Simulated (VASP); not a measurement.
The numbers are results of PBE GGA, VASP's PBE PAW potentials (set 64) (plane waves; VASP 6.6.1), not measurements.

VASP ran on this input.

INCAR:
```
# general
SYSTEM =Co
PREC   =Accurate
ENCUT  =400
LREAL  =.FALSE.
LASPH  =.TRUE.

# electronic loop
EDIFF  =1E-6
NELM   =100
ALGO   =Normal
LMAXMIX=4

# smearing
ISMEAR =1
SIGMA  =0.1

# functional
GGA    =PE

# spin
ISPIN  =2

# ions
IBRION =2
NSW    =60
ISIF   =3
EDIFFG =-0.01

# output
LWAVE  =.FALSE.
LCHARG =.FALSE.
LORBIT =10
```

File KPOINTS:
```
K-points
0
gamma
 15 15 8
```

**POSCAR**
```
Co
1
    2.4720000000     0.0000000000     0.0000000000
   -1.2360000000     2.1408150000     0.0000000000
    0.0000000000     0.0000000000     4.0211400000
Co
2
Direct
  0.3333330000   0.6666670000   0.2500000000
  0.6666670000   0.3333330000   0.7500000000
```

POTCAR, in this order: Co (PBE.64 set). Program: vasp_std. The INCAR's line for the spin-polarised start is left out here.

What VASP printed:

### OSZICAR
```
       N       E                     dE             d eps       ncg     rms          rms(c)
DAV:   1     0.699236334887E+02    0.69924E+02   -0.70347E+03  8283   0.132E+03
DAV:   2    -0.143006649981E+02   -0.84224E+02   -0.78051E+02  8121   0.238E+02
DAV:   3    -0.161183982342E+02   -0.18177E+01   -0.17723E+01  9815   0.488E+01
DAV:   4    -0.161478195345E+02   -0.29421E-01   -0.29416E-01 11567   0.471E+00
DAV:   5    -0.161480565730E+02   -0.23704E-03   -0.23704E-03 10068   0.396E-01    0.151E+01
DAV:   6    -0.144704686479E+02    0.16776E+01   -0.13001E+01  8737   0.735E+01    0.676E+00
DAV:   7    -0.141054535557E+02    0.36502E+00   -0.17137E+00  9185   0.259E+01    0.388E+00
DAV:   8    -0.140846609949E+02    0.20793E-01   -0.19105E-02 11170   0.167E+00    0.189E+00
DAV:   9    -0.140691865070E+02    0.15474E-01   -0.57639E-03 11470   0.138E+00    0.507E-01
DAV:  10    -0.140692893501E+02   -0.10284E-03   -0.10720E-03 11215   0.463E-01    0.125E-01
DAV:  11    -0.140692697082E+02    0.19642E-04   -0.81425E-05 11574   0.140E-01    0.254E-02
DAV:  12    -0.140692673528E+02    0.23554E-05   -0.55092E-06  8849   0.282E-02    0.141E-02
DAV:  13    -0.140692673794E+02   -0.26584E-07   -0.15131E-06  5467   0.194E-02
   1 F= -.14069267E+02 E0= -.14069466E+02  d E =-.140693E+02  mag=     3.2282
       N       E                     dE             d eps       ncg     rms          rms(c)
DAV:   1    -0.143183439272E+02   -0.24908E+00   -0.29742E+00  8114   0.317E+01    0.396E+00
DAV:   2    -0.141253203614E+02    0.19302E+00   -0.11946E+00  8912   0.218E+01    0.262E+00
DAV:   3    -0.140756991717E+02    0.49621E-01   -0.14262E-01  8842   0.769E+00    0.110E+00
DAV:   4    -0.140720841826E+02    0.36150E-02   -0.19403E-03  9517   0.546E-01    0.406E-01
DAV:   5    -0.140688795549E+02    0.32046E-02   -0.99849E-04 12339   0.402E-01    0.664E-02
DAV:   6    -0.140689066354E+02   -0.27081E-04   -0.71387E-05  8964   0.118E-01    0.310E-02
DAV:   7    -0.140689126590E+02   -0.60236E-05   -0.10053E-05 10487   0.451E-02    0.224E-02
DAV:   8    -0.140689172911E+02   -0.46321E-05   -0.13631E-06  6415   0.161E-02    0.595E-03
DAV:   9    -0.140689176919E+02   -0.40078E-06   -0.16753E-07  4183   0.685E-03
   2 F= -.14068918E+02 E0= -.14068908E+02  d E =0.349687E-03  mag=     3.2666
       N       E                     dE             d eps       ncg     rms          rms(c)
DAV:   1    -0.141400744705E+02   -0.71157E-01   -0.77379E-01  8114   0.158E+01    0.207E+00
DAV:   2    -0.140877032874E+02    0.52371E-01   -0.30838E-01  8912   0.114E+01    0.137E+00
DAV:   3    -0.140750396192E+02    0.12664E-01   -0.37553E-02  8863   0.393E+00    0.561E-01
DAV:   4    -0.140741026369E+02    0.93698E-03   -0.53424E-04 10315   0.302E-01    0.198E-01
DAV:   5    -0.140732966671E+02    0.80597E-03   -0.21465E-04 12318   0.191E-01    0.413E-02
DAV:   6    -0.140732925584E+02    0.41087E-05   -0.25804E-05 10576   0.654E-02    0.156E-02
DAV:   7    -0.140732924671E+02    0.91347E-07   -0.24085E-06  7904   0.229E-02
   3 F= -.14073292E+02 E0= -.14073377E+02  d E =-.402509E-02  mag=     3.2475
       N       E                     dE             d eps       ncg     rms          rms(c)
DAV:   1    -0.140733109922E+02   -0.18434E-04   -0.27717E-04  8135   0.302E-01    0.373E-02
DAV:   2    -0.140732942221E+02    0.16770E-04   -0.10418E-04  9038   0.208E-01    0.245E-02
DAV:   3    -0.140732901642E+02    0.40579E-05   -0.11888E-05  8863   0.703E-02    0.991E-03
DAV:   4    -0.140732899644E+02    0.19971E-06   -0.14565E-07  4169   0.532E-03
   4 F= -.14073290E+02 E0= -.14073376E+02  d E =-.402259E-02  mag=     3.2471
       N       E                     dE             d eps       ncg     rms          rms(c)
DAV:   1    -0.140740496627E+02   -0.75950E-03   -0.20020E-02  9052   0.132E+00    0.174E-01
DAV:   2    -0.140735854534E+02    0.46421E-03   -0.91358E-04  9871   0.619E-01    0.967E-02
DAV:   3    -0.140734667750E+02    0.11868E-03   -0.21927E-04  9983   0.261E-01    0.690E-02
DAV:   4    -0.140734343605E+02    0.32415E-04   -0.31856E-05  9989   0.668E-02    0.161E-02
DAV:   5    -0.140734320242E+02    0.23362E-05   -0.48154E-06  8749   0.346E-02    0.473E-03
DAV:   6    -0.140734314370E+02    0.58729E-06   -0.51436E-07  4211   0.143E-02
   5 F= -.14073431E+02 E0= -.14073530E+02  d E =-.141473E-03  mag=     3.2438
       N       E                     dE             d eps       ncg     rms          rms(c)
DAV:   1    -0.140734614642E+02   -0.29440E-04   -0.90233E-04  9024   0.283E-01    0.371E-02
DAV:   2    -0.140734411311E+02    0.20333E-04   -0.42068E-05  9878   0.133E-01    0.208E-02
DAV:   3    -0.140734355671E+02    0.55639E-05   -0.98952E-06  9738   0.560E-02    0.148E-02
DAV:   4    -0.140734341173E+02    0.14498E-05   -0.13009E-06  5468   0.139E-02    0.353E-03
DAV:   5    -0.140734340642E+02    0.53127E-07   -0.33642E-07  4106   0.768E-03
   6 F= -.14073434E+02 E0= -.14073535E+02  d E =-.144100E-03  mag=     3.2431
```

File OUTCAR:
```
------------------------ aborting loop because EDIFF is reached ----------------------------------------
  FORCE on cell =-STRESS in cart. coord.  units (eV):
  Direction    XX          YY          ZZ          XY          YZ          ZX
  --------------------------------------------------------------------------------------
  Total        0.0133663      0.0133663      0.0111533      0.0000000      0.0000000     -0.0000000
  in kB        0.9913812      0.9913814      0.8272446      0.0000000      0.0000000     -0.0000000
  external PRESSURE =       0.9366690 kB  Pullay stress =       0.0000000 kB
  volume of cell :       21.60
      direct lattice vectors                 reciprocal lattice vectors
     2.489961213  0.000000000  0.000000000     0.401612682  0.231871168  0.000000000
    -1.244980606  2.156369871  0.000000000    -0.000000000  0.463742335  0.000000000
    -0.000000000 -0.000000000  4.023139301     0.000000000 -0.000000000  0.248562112
 POSITION                                       TOTAL-FORCE (eV/Angst)
 -----------------------------------------------------------------------------------
     -0.00000      1.43758      1.00578        -0.000000     -0.000000      0.000000
      1.24498      0.71879      3.01735         0.000000      0.000000      0.000000
 -----------------------------------------------------------------------------------
    total drift:                                0.000011      0.000020     -0.000028
  FREE ENERGIE OF THE ION-ELECTRON SYSTEM (eV)
  ---------------------------------------------------
  free  energy   TOTEN  =       -14.0734340642 eV

  energy  without entropy=      -14.0737355725  energy(sigma->0) =      -14.07353457

 total charge

# of ion       s       p       d       tot
------------------------------------------
    1        0.492   0.525   7.262   8.279
    2        0.492   0.525   7.262   8.279
--------------------------------------------------
tot          0.983   1.051  14.523  16.557

 magnetization (x)

# of ion       s       p       d       tot
------------------------------------------
    1       -0.014  -0.053   1.707   1.640
    2       -0.014  -0.053   1.707   1.640
--------------------------------------------------
tot         -0.029  -0.106   3.415   3.280

 reached required accuracy - stopping structural energy minimisation
```
(Selected blocks of OUTCAR.)

### CONTCAR
```
Co
   1.00000000000000
     2.4899612125454658    0.0000000000000000    0.0000000000000000
    -1.2449806062727329    2.1563698707537315    0.0000000000000000
    -0.0000000000000000   -0.0000000000000000    4.0231393013707253
  Co
     2
Direct
     0.3333330000000032    0.6666669999999968    0.2500000000000000
     0.6666669999999968    0.3333330000000032    0.7500000000000000
```

### OUTCAR
```
 val. band max:       10.2900271337   @ k =   0.4667   0.0667   0.2500

 cond. band min:      10.3014246417   @ k =   0.2000   0.1333   0.1250


 Fermi energy:        10.2996859389

 spin component 1

 k-point     1 :       0.0000    0.0000    0.0000
  band No.  band energies     occupation
      1       1.3831      1.00000
      2       5.1685      1.00000
      3       7.7044      1.00000
      4       7.7184      1.00000
      5       7.7184      1.00000
      6       8.0329      1.00000
      7       8.0329      1.00000
      8       8.3783      1.00000
      9       8.3783      1.00000
     10       9.4877      1.00000
     11       9.4877      1.00000
     12      10.2529      0.85222
     13      16.7220      0.00000
     14      32.3234      0.00000
     15      34.9189      0.00000

 k-point     2 :       0.0667   -0.0000    0.0000
  band No.  band energies     occupation
      1       1.5397      1.00000
      2       5.2628      1.00000
      3       7.5345      1.00000
      4       7.7913      1.00000
      5       7.8671      1.00000
      6       7.9987      1.00000
      7       8.0978      1.00000
      8       8.2936      1.00000
      9       8.3319      1.00000
     10       8.8851      1.00000
     11       9.5077      1.00000
     12      11.0461     -0.00000
     13      16.7487      0.00000
     14      31.1401      0.00000
     15      33.0822      0.00000

 k-point     3 :       0.1333   -0.0000    0.0000
  band No.  band energies     occupation
      1       1.9989      1.00000
      2       5.5160      1.00000
      3       7.3199      1.00000
      4       7.8443      1.00000
      5       7.8739      1.00000
      6       8.0026      1.00000
      7       8.0843      1.00000
      8       8.2100      1.00000
      9       8.2838      1.00000
     10       8.4421      1.00000
     11       9.5555      1.00000
     12      12.2608     -0.00000
     13      16.8380      0.00000
...
```

The run has a spin-polarised start.

The structure comes from a computed database's Co entry (P6_3/mmc); how it stands against other phases isn't given here. This run relaxes it. Symmetry was kept, so distortions that lower it aren't found.
